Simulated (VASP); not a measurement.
OSZICAR of a VASP run on Al:

### OSZICAR
```
       N       E                     dE             d eps       ncg     rms           ort
SDA:   1    -0.394469585351E+01   -0.39447E+01    0.00000E+00     6   0.478E-01   0.000E+00
CGA:   2    -0.396270649430E+01   -0.18011E-01   -0.17970E-01     6   0.879E-02   0.643E-04
SDA:   3    -0.398596083620E+01   -0.23254E-01   -0.23269E-01     6   0.127E+00  -0.233E-01
CGA:   4    -0.411232613917E+01   -0.12637E+00   -0.13117E+00     6   0.748E-01  -0.250E-01
CGA:   5    -0.413348878195E+01   -0.21163E-01   -0.21162E-01     6   0.237E-01   0.129E-03
CGA:   6    -0.413937722491E+01   -0.58884E-02   -0.59062E-02     6   0.683E-02   0.689E-04
CGA:   7    -0.414177863907E+01   -0.24014E-02   -0.24014E-02     6   0.294E-02  -0.260E-04
CGA:   8    -0.414262987362E+01   -0.85123E-03   -0.84720E-03     6   0.892E-03  -0.323E-04
CGA:   9    -0.414288726215E+01   -0.25739E-03   -0.25723E-03     6   0.290E-03  -0.572E-05
CGA:  10    -0.414297142648E+01   -0.84164E-04   -0.84259E-04     6   0.852E-04  -0.112E-05
CGA:  11    -0.414299599274E+01   -0.24566E-04   -0.24566E-04     6   0.291E-04   0.447E-05
CGA:  12    -0.414300296368E+01   -0.69709E-05   -0.73682E-05     6   0.983E-05   0.404E-05
CGA:  13    -0.414300563037E+01   -0.26667E-05   -0.28030E-05     6   0.369E-05   0.166E-05
CGA:  14    -0.414300659800E+01   -0.96764E-06   -0.11088E-05     6   0.204E-05   0.185E-06
   1 F= -.41430066E+01 E0= -.41430066E+01  d E =-.527306E-16  mag=     1.0000
```

Which electronic solver shows in the log?

It is all-band conjugate gradients (CGA; ALGO = All or Conjugate), with steepest-descent steps (SDA) at steps 1 and 3. The INCAR had ALGO = All.

How was spin treated?

Collinear spin (ISPIN = 2): the summary line carries one mag value, 1.00 μB in the cell.

Can the final energy be trusted as converged?

The run converged. It stopped with EDIFF = 1E-6, NELM = 200 (SCAN meta-GGA, plane waves, VASP's PBE PAW potentials (set 64)). The atom may not be in its lowest state.

The cell is a free atom in a box. The total moment is imposed (NUPDOWN = 1), which is the right spin for the ground state of Al (3s²3p¹, a doublet). What stays unchecked is whether another filling of the p orbitals would end lower.
